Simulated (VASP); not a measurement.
VASP runs on BeTe (zinc blende) share one base input (PBE GGA, plane waves, VASP's PBE PAW potentials (set 64)) and change the settings named in each case.

POSCAR:
```
BeTe
3.9810110
  0.0000000000   0.7071068128   0.7071068128
  0.7071068128   0.0000000000   0.7071068128
  0.7071068128   0.7071068128   0.0000000000
Be Te
1 1
Direct
  0.0000000000   0.0000000000   0.0000000000
  0.2500000000   0.2500000000   0.2500000000
```

**INCAR**
```
! general
SYSTEM  = BeTe
PREC    = Accurate
ENCUT   = 400   ! plane-wave cut-off (eV)
LREAL   = .False.   ! projection in real space or not
LASPH   = .True.

! electronic loop
EDIFF   = 1E-6   ! SCF stop (eV)
NELM    = 100   ! most electronic steps
ALGO    = Normal
LMAXMIX = 4

! smearing
ISMEAR  = 0   ! Gaussian
SIGMA   = 0.05

! functional
GGA     = PE

! ions
ISIF    = 2   ! forces and stress, cell fixed

! output
LWAVE   = .False.
LCHARG  = .False.
```

### KPOINTS
```
Automatic mesh
0
Gamma
7 7 7
0 0 0
```

POTCAR, in this order: Be Te (PBE.64 set). Program: vasp_std.

```
change       P (GPa)  electronic steps
-----------  -------  ----------------
base run        1.20                13
NBANDS = 5      1.20                12
NBANDS = 6      1.21                12
NBANDS = 12     1.20                13
NBANDS = 16     1.21                11
```

The compound is BeTe in the zinc blende structure. The cell was not relaxed at this level.
